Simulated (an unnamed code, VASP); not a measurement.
# SnTe in two plane-wave programs, part 2 of 2

One calculation is typed for both programs; each brings its own data sets. How far apart do they land? The cell is taken from a series of runs on this material, whose earlier steps may have relaxed, scaled, displaced or heated it; both programs get it as it stands.

VASP 6.6.1 and the unnamed code.

So far: The starting structure; VASP: single point, HSE06.

### Step 3. The unnamed code: single point, HSE06

Level of this step: the unnamed code beside VASP: Kohn-Sham DFT, plane waves, HSE06 (unnamed code).

The unnamed code runs on its default PAW (the set named soft_2) files.

The same cell, functional and mesh now go to the unnamed code, which takes its cutoff from its data sets.

input.yaml

```yaml
crystal:
  lattice:
    - [4.5594486497, 0.0, 0.0]
    - [0.0, 4.5616783254, 0.0]
    - [0.0, 0.0, 29.5]
  atoms:
    - { symbol: Sn, position: [0.0553144511, 0.0, 0.5452180727] }
    - { symbol: Te, position: [0.5446855489, 0.5, 0.5535172982] }
    - { symbol: Sn, position: [0.5553144511, 0.5, 0.4547819273] }
    - { symbol: Te, position: [0.0446855489, 0.0, 0.4464827018] }
  periodic: [true, true, false]
kpoints:
  mp_grid: { grid: [4, 4, 1] }
  band_path:
    path:
      - [0.0, 0.0, 0.0]
      - [0.5, 0.0, 0.0]
      - [0.5, 0.5, 0.0]
      - [0.0, 0.5, 0.0]
      - [0.4, 0.0, 0.0]
    npoints: 1
hamiltonian:
  xc: hse06
scf:
  occupations: { method: fixed }
  n_extra_bands: 5
  convergence: { dr2_threshold: 1.0e-10 }
output:
  eigenvalues: true
```

Command:

```sh
dft run input.yaml --threads 3 --pin off --max-ram 92160MiB --backend cuda --events-out ev --progress --plain --runs-dir out --devices 1 --max-vram 13GiB
```

Numbers of over 12 decimals in the logs are rounded to 6 here.

Log:

```text
scf.n_extra_bands = 5 over 30 filled bands (N_el = 60.0): the run solves 35 bands
GPUs: using 1 of 1 available (devices: 1).
Engine: dft, x86_64-unknown-linux-gnu
Pseudopotentials: kind: paw
Pseudopotential: Sn, paw, valence charge 14, recommended cutoff 420 eV (normal), Sn.paw
Pseudopotential: Te, paw, valence charge 16, recommended cutoff 420 eV (normal), Te.paw
Functional definition: HSE06
  parameter a = 0.25
  parameter omega = 0.11/bohr
  exchange = pbe_x - a*pbe_x_sr(omega) + a*exact_x_sr(omega)
  correlation = pbe_c
davidson cushion auto → on  (no smearing: the cushion is to keep the highest requested band from converging to the state above it; pin scf.eigensolver.cushion to override)
device memory: the entry about to start is reckoned to put 4.4 GiB on a device that reports 67.9 GiB free (of which the cap on the GPU budget leaves the run 13.0 GiB)
GPU FFT provider: cuFFT
GPU libraries: cuBLAS 13.8.2, cuFFT 12.4.0, cuSOLVER 12.3.4
Crystal: 4 atoms, lattice volume = 613.563 Å³
Basis set: ecut = 420 eV, 11979 PW (Γ)
Bands: 35, of which v1, the nominal top of the filled ones, is band 30 counted from 1 (29 counted from 0)
Symmetry: 4 space group operations
Space group: Pmn21 (ITA 31), of the structure as read, at distance tolerance 8.5e-5 Å
k-points: 9 of 16 (time reversal used)
Non-local potential: Sn, projectors of the file, l = 0: 2, l = 1: 2, l = 2: 2, l = 3: 2
Non-local potential: Te, projectors of the file, l = 0: 2, l = 1: 2, l = 2: 2, l = 3: 2
PAW form: soft (Blöchl's): semilocal exchange-correlation on the pseudo side does not see the compensation charge
PAW frozen core: Sn, regenerated for the run's functional, and the local potential with it (the file was generated under x = pbe(κ = 0.804, μ = 0.219515), c = pbe(β = 0.066725))
PAW frozen core: Te, regenerated for the run's functional, and the local potential with it (the file was generated under x = pbe(κ = 0.804, μ = 0.219515), c = pbe(β = 0.066725))
PAW one-centre angular grid: Sn, 590 points (default); XC on 64 Gauss nodes
PAW one-centre angular grid: Te, 590 points (default); XC on 64 Gauss nodes
Initial density: superposition of atomic densities (neutral atoms: chi_scale 0, normalization atom), corrected by the library's trained network
Initial wavefunctions: pseudopotential atomic-orbital guess
GPU buffer pool allocated for 204800 grid points (all kernels)
GPU transforms: local potential and band sums: pruned to the plane-wave sphere, on 32×32×200
Functional: x = pbe(κ = 0.804, μ = 0.219515), c = pbe(β = 0.066725), warm-up for x = pbe(κ = 0.804, μ = 0.219515) + 0.25 (exact − pbe) at short range (hse, ω = 0.207870 Å⁻¹), c = pbe(β = 0.066725); HSE06 as pw.x's `hse` composes it (authors' and Libxc's form: `xc: wpbeh`)
SCF iter   1: F=—  HF=-26009.271136 eV  |F-HF|=—  |Δ(HF+E_count)|=         —  Δρ=8.03e-4  dr2=3.54e-2  ethr=1.77e-3  ⟨swp⟩=9.9  Hψ=1344  notcnv=0
preconditioner: auto → none  [insulator: Δε(μ)=1.460 eV  Ē_g=7.317 eV  n_scr=60 (ndim 8)  ℏωp=6.7 eV  f_vac=0.748]
SCF iter   2: F=—  HF=-26009.269751 eV  |F-HF|=—  |Δ(HF+E_count)|=   1.38e-3  Δρ=8.14e-4  dr2=1.75e-2  ethr=5.89e-5  ⟨swp⟩=6.0  Hψ=1022  notcnv=0  defer=1
iter 3 solved again at ethr=1.45e-6 eV; its pass at ethr=2.92e-5 eV (dr2=8.70e-4 eV) is discarded
SCF iter   3: F=—  HF=-26009.266130 eV  |F-HF|=—  |Δ(HF+E_count)|=   3.62e-3  Δρ=2.38e-4  dr2=8.94e-4  ethr=1.45e-6  ⟨swp⟩=4.0  Hψ=1610  notcnv=0  defer=1
SCF iter   4: F=-26009.266446 eV  HF=-26009.266429 eV  |F-HF|=1.68e-5  |Δ(HF+E_count)|=   2.99e-4  Δρ=8.64e-5  dr2=8.52e-5  ethr=1.45e-6  ⟨swp⟩=4.3  Hψ=813  notcnv=0
SCF 1 stopped early in 4 iterations: F = -26009.266446 eV  dr2 = 8.52e-5
  greatest PAW one-centre occupation: 0.998 electrons in one spin orbital (limit 2), on the Te atom at site 1 (counted from 0), in its partial waves of l = 2
device memory: the entry about to start is reckoned to put 5.5 GiB (of the 5.6 GiB reckoned in all, the device holds 0.1 GiB already) on a device that reports 65.5 GiB free (of which the cap on the GPU budget leaves the run 12.9 GiB)
GPU FFT provider: cuFFT
GPU libraries: cuBLAS 13.8.2, cuFFT 12.4.0, cuSOLVER 12.3.4
Initial density: handed on by an earlier stage of this run
Initial wavefunctions: those handed on with the density
GPU buffer pool allocated for 204800 grid points (all kernels)
GPU transforms: local potential and band sums: pruned to the plane-wave sphere, on 32×32×200
Functional: x = pbe(κ = 0.804, μ = 0.219515) + 0.25 (exact − pbe) at short range (hse, ω = 0.207870 Å⁻¹), c = pbe(β = 0.066725); HSE06 as pw.x's `hse` composes it (authors' and Libxc's form: `xc: wpbeh`)
Exchange kernel: α = 0.2500, screened, ω = 0.2079 Å⁻¹, Wigner–Seitz truncation, v(0) = 1044.2338 eV·Å³, q-mesh 4×4×1, nearest image of the exchange supercell L = 18.24 Å, pair-density grid 24×24×125, without the augmentation charges, whose exchange is taken in its separable form by FFT convolution over the k-point mesh (sized by the pseudopotential files, 32×32×200 at the most), smooth part of the exact exchange by density-matrix convolution in up to 8.55 GiB of GPU memory as planned if the GPU has room (build and FFT work areas not counted)
Frozen-core exchange: fock
SCF iter   1: F=—  HF=-26026.239398 eV  |F-HF|=—  |Δ(HF+E_count)|=         —  Δρ=2.07e-3  dr2=3.11e-2  ethr=1.42e-6  ⟨swp⟩=10.6  Hψ=1708  notcnv=0
preconditioner: auto → none  [insulator: Δε(μ)=1.815 eV  Ē_g=8.315 eV  n_scr=60 (ndim 8)  ℏωp=6.7 eV  f_vac=0.750]
SCF iter   2: F=—  HF=-26026.230355 eV  |F-HF|=—  |Δ(HF+E_count)|=   9.04e-3  Δρ=7.95e-4  dr2=5.07e-3  ethr=1.42e-6  ⟨swp⟩=5.0  Hψ=1372  notcnv=0
SCF iter   3: F=—  HF=-26026.240459 eV  |F-HF|=—  |Δ(HF+E_count)|=   1.01e-2  Δρ=5.54e-4  dr2=1.75e-3  ethr=1.42e-6  ⟨swp⟩=5.0  Hψ=1167  notcnv=0
SCF iter   4: F=—  HF=-26026.240086 eV  |F-HF|=—  |Δ(HF+E_count)|=   3.73e-4  Δρ=2.45e-4  dr2=5.23e-4  ethr=1.42e-6  ⟨swp⟩=3.1  Hψ=736  notcnv=0
SCF iter   5: F=—  HF=-26026.239968 eV  |F-HF|=—  |Δ(HF+E_count)|=   1.18e-4  Δρ=4.73e-5  dr2=9.10e-5  ethr=7.07e-7  ⟨swp⟩=3.3  Hψ=796  notcnv=0
SCF iter   6: F=—  HF=-26026.240363 eV  |F-HF|=—  |Δ(HF+E_count)|=   3.95e-4  Δρ=7.14e-5  dr2=9.64e-5  ethr=1.72e-8  ⟨swp⟩=6.3  Hψ=1211  notcnv=0  defer=2
SCF iter   7: F=-26026.240336 eV  HF=-26026.240337 eV  |F-HF|=5.39e-7  |Δ(HF+E_count)|=   2.63e-5  Δρ=1.12e-5  dr2=6.73e-6  ethr=1.72e-8  ⟨swp⟩=4.4  Hψ=1021  notcnv=0
SCF 2 stopped early in 7 iterations: F = -26026.240336 eV  dr2 = 6.73e-6
hybrid outer 1: dexx = +1.249e-2 eV, tail = 1.96e-4 eV
GPU FFT provider: cuFFT
GPU libraries: cuBLAS 13.8.2, cuFFT 12.4.0, cuSOLVER 12.3.4
GPU buffer pool allocated for 204800 grid points (all kernels)
GPU transforms: local potential and band sums: pruned to the plane-wave sphere, on 32×32×200
Exchange kernel: α = 0.2500, screened, ω = 0.2079 Å⁻¹, Wigner–Seitz truncation, v(0) = 1044.2338 eV·Å³, q-mesh 4×4×1, nearest image of the exchange supercell L = 18.24 Å, pair-density grid 24×24×125, without the augmentation charges, whose exchange is taken in its separable form by FFT convolution over the k-point mesh (sized by the pseudopotential files, 32×32×200 at the most), smooth part of the exact exchange by density-matrix convolution in up to 8.55 GiB of GPU memory as planned if the GPU has room (build and FFT work areas not counted)
Frozen-core exchange: fock
SCF iter   1: F=—  HF=-26026.239869 eV  |F-HF|=—  |Δ(HF+E_count)|=         —  Δρ=1.43e-5  dr2=1.96e-6  ethr=1.64e-6  ⟨swp⟩=3.4  Hψ=709  notcnv=0
preconditioner: auto → none  [insulator: Δε(μ)=1.812 eV  Ē_g=8.303 eV  n_scr=60 (ndim 8)  ℏωp=6.7 eV  f_vac=0.751]
SCF iter   2: F=—  HF=-26026.239874 eV  |F-HF|=—  |Δ(HF+E_count)|=   5.40e-6  Δρ=9.58e-6  dr2=7.36e-7  ethr=2.84e-9  ⟨swp⟩=6.1  Hψ=1249  notcnv=0  defer=1
iter 3 solved again at ethr=9.58e-11 eV; its pass at ethr=1.03e-9 eV (dr2=5.75e-8 eV) is discarded
SCF iter   3: F=—  HF=-26026.239874 eV  |F-HF|=—  |Δ(HF+E_count)|=   1.83e-7  Δρ=3.71e-6  dr2=9.74e-8  ethr=9.58e-11  ⟨swp⟩=4.0  Hψ=1545  notcnv=0
SCF iter   4: F=—  HF=-26026.239874 eV  |F-HF|=—  |Δ(HF+E_count)|=   2.93e-7  Δρ=1.55e-6  dr2=3.33e-8  ethr=9.52e-11  ⟨swp⟩=5.8  Hψ=1155  notcnv=0
SCF iter   5: F=—  HF=-26026.239874 eV  |F-HF|=—  |Δ(HF+E_count)|=   7.93e-9  Δρ=3.15e-7  dr2=1.12e-9  ethr=5.12e-11  ⟨swp⟩=4.1  Hψ=817  notcnv=0
SCF iter   6: F=—  HF=-26026.239874 eV  |F-HF|=—  |Δ(HF+E_count)|=   6.61e-9  Δρ=2.19e-7  dr2=7.62e-10  ethr=1.34e-12 (applied; sched 1.00e-12)  ⟨swp⟩=7.2  Hψ=1222  notcnv=0
SCF iter   7: F=-26026.239874 eV  HF=-26026.239874 eV  |F-HF|=1.89e-10  |Δ(HF+E_count)|=  2.91e-10  Δρ=2.76e-8  dr2=3.65e-11  ethr=1.00e-12  ⟨swp⟩=4.0  Hψ=834  notcnv=0
SCF 3 converged in 7 iterations: F = -26026.239874 eV  dr2 = 3.65e-11
hybrid outer 2: dexx = +1.802e-6 eV, tail = 4.51e-8 eV, Δε = 3.53e-3 eV (about 1.14e-4 eV left of the loop's levels)
device memory: the entry about to start is reckoned to put 1.6 GiB on a device that reports 70.5 GiB free (of which the cap on the GPU budget leaves the run 13.0 GiB)
NSCF: frozen V_eff on 5 k-points
hybrid SCF converged: 2 outer / 14 inner (+4 warm-up), last move |dexx| = 1.80e-6 eV, tail = 4.51e-8 eV
Stability not checked: this state was not tested for a lower state beside it, because the functional holds exact exchange (a hybrid, or Hartree-Fock), whose exchange loop this test does not read (fock_operator; see scf.lower_state_search)
Free energy (F): -26026.239874 eV
Frozen-core exchange: fock
Harris-Foulkes:  -26026.239874 eV  (|F-HF|=1.89e-10)
Internal energy: -26026.239874 eV  (E = F + TS)
E sigma→0 (E₀):  -26026.239874 eV
Fermi energy:    -4.772870 eV
--- Per-component energies (eV) ---
  E_band       = -1629.567430
  E_kinetic    = 727.581858
  E_local      = -92042.649362  (includes V_loc(G=0)·N_el)
  E_nonlocal   = -690.976201
  E_hartree    = 46179.668368
  E_xc         = -801.265922
  E_vxc        = -320.552906  (∫ρ·V_xc dr)
  E_exx        = -162.316046  (= α·E_x^exact, valence–valence)
  E_paw        = -17659.657983  (= ΣΔE_a)
  E_vpaw       = -1337.674774  (= ΣTr[D̂ρ^β])
  E_aug_tail   = -0.000397  (compensation charges beyond the density's cutoff)
  E_ewald      = 38423.219483
  E_core_change = 0.156327  (= ΣΔE_core)
  E_smearing   = -0.000000  (= −TS)
  E_closure    = -0.000000  (closes the sum)
  Σ components = -26026.239874   (vs F -26026.239874, Δ=0.00e0)
--- Band table (eV; the first three rows and the last of 9) ---
  k-point 0: bands = [... 26 lower, -7.7517, -6.5009, -6.4872, -5.6175, -2.5446, -1.0729, -0.4285, -0.1655, ... 1 higher]
  k-point 1: bands = [... 26 lower, -6.9170, -6.1087, -5.7824, -5.1481, -2.6008, -2.1152, -2.0477, -1.0442, ... 1 higher]
  k-point 2: bands = [... 26 lower, -6.0851, -6.0851, -4.7729, -4.7729, -2.9605, -2.9605, -2.9152, -2.9152, ... 1 higher]
  k-point 8: bands = [... 26 lower, -8.1693, -8.1693, -6.5800, -6.5800, -1.0784, -1.0784, -0.4829, -0.4829, ... 1 higher]
  the weakly bound empty levels are not read free of the cell's end (exact_exchange)
```

It took 28 s on 1 × NVIDIA H100 80GB HBM3 (shared by up to 6 runs) with 3 threads of AMD EPYC 7R13 (Zen 3), shared host; peak memory 1.7 GiB.

The column dr2 measures how far the density is from self-consistency, as an energy; F and HF (Harris–Foulkes) agree once it is small.

### Step 4. Comparison

Known differences besides the potentials themselves: exact exchange at q = 0 is treated differently, which shows on coarse meshes; VASP keeps PBE cores, the unnamed code makes them for the functional; fixed occupations in the unnamed code, narrow Gaussian smearing in VASP; the unnamed code cuts the interaction across the vacuum, VASP repeats the sheet with a dipole correction (LDIPOL); the data sets hold 60 valence electrons in the unnamed code (on its default PAW (the set named soft_2) files) and 40 in VASP; the cutoff is 420 eV in the unnamed code and 400 eV in VASP; VASP takes a coarser grid for exact exchange (PRECFOCK = Fast). Total energies have different zeros and are not compared.

Compared:

| quantity | unnamed code | VASP | difference |
| --- | --- | --- | --- |
| gap on the k mesh (eV) | 1.812 | 1.813 | -0.001 |

A gap on the mesh is an upper bound, since the band edges may lie between its points. Where the cell holds vacuum, a pressure given here is an average over it and none of the material.

### Step 5. What came out

| Property | Result |
| --- | --- |
| difference in gap on the k mesh (single point, HSE06) | -5.7e-4 eV |

In words: The difference in gap on the k mesh is -5.7e-4 eV (single point, HSE06), within the 0.08 eV picked in this series as the mark of a large difference. The data sets hold unlike numbers of valence electrons (60 in the unnamed code and 40 in VASP), so part of the differences may come from the potentials. How closely two codes agree says nothing of how well the functional describes the real material.

[Lines on the potential files, build, host, timing and source positions are cut from VASP's logs without a mark.]

[Logs are printed without paths, hosts, clocks, repeated set-up lines and the standing remarks that a program may print on its own settings, such as how far it seeks lower states.]

[Hosts, paths, dates, database ids (printed as entryN), source tags and the programs' standing remarks are cut or masked in the printed files.]

[VASP runs that did not converge can be left out without a line of their own.]
